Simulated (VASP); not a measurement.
Input of a VASP 6.6.1 run:

The input INCAR:

```
SYSTEM = Ni5C2
PREC = Accurate ; ENCUT = 520
EDIFF = 1E-6 ; ISMEAR = -1
SIGMA = 0.05 ; LREAL = .FALSE.
LASPH = .TRUE. ; NELM = 120
ALGO = Normal ; ISIF = 2
LWAVE = .FALSE. ; LCHARG = .FALSE.
ISPIN = 2 ; MAGMOM = 1 1 1 1 1 0 0
LORBIT = 11 ; LMAXMIX = 4
GGA = MK ; LUSE_VDW = .TRUE.
AGGAC = 0.0 ; PARAM1 = 0.1234
PARAM2 = 0.711357 ; ZAB_VDW = -1.8867
NBANDS = 42
```

Contents of KPOINTS:

```
regular mesh
0
G
  12 12 1
  0 0 0
```

Contents of POSCAR:

```
Ni5C2
1.0
    2.4920000000      0.0000000000      0.0000000000
   -1.2460000000      2.1581353062      0.0000000000
    0.0000000000      0.0000000000     23.8360000000
Ni C
5 2
Direct
    0.0000000000      0.0000000000      0.2726967612
    0.3333333333      0.6666666667      0.3580298708
    0.6666666667      0.3333333333      0.4433629804
    0.0000000000      0.0000000000      0.5286960899
    0.3333333333      0.6666666667      0.6140291995
    0.3333333333      0.6666666667      0.7273032388
    0.6666666667      0.3333333333      0.7273032388
```

Potentials or basis: VASP PAW PBE potentials, release 64 (Ni, C).

Run with:

```bash
$ cat potpaw_PBE.64/Ni/POTCAR potpaw_PBE.64/C/POTCAR > POTCAR
$ mpirun -np 1 vasp_std > vasp.out
```

Task: What does it give for the largest force?

Result: 0.296 eV/Å.

Task: Estimate the net moment.

Result: 3.33 μB per cell.

Task: What does it give for the site moments?

Result: Ni +0.68, +0.69, +0.67, +0.65; C -0.01, +0.01 μB.

Task: Estimate the band gap on the k mesh.

Result: None (metal or under the smearing width).

Forces in eV/Å, atoms in the order of the input:
```
Ni   0.000  0.000  0.296
Ni   0.000  0.000 -0.109
Ni   0.000  0.000  0.020
Ni   0.000  0.000  0.080
Ni   0.000  0.000 -0.266
C    0.000  0.000 -0.097
C    0.000  0.000  0.075
```

Caveat: the PAW data sets were made with another functional, which shifts forces and pressure a little.

Time and hardware: the rev-vdW-DF2 single point behind this (7 atoms in its input) took 10 min (wall time) on one MPI rank of AMD EPYC 9R14 (Zen 4). The host was shared with other jobs.
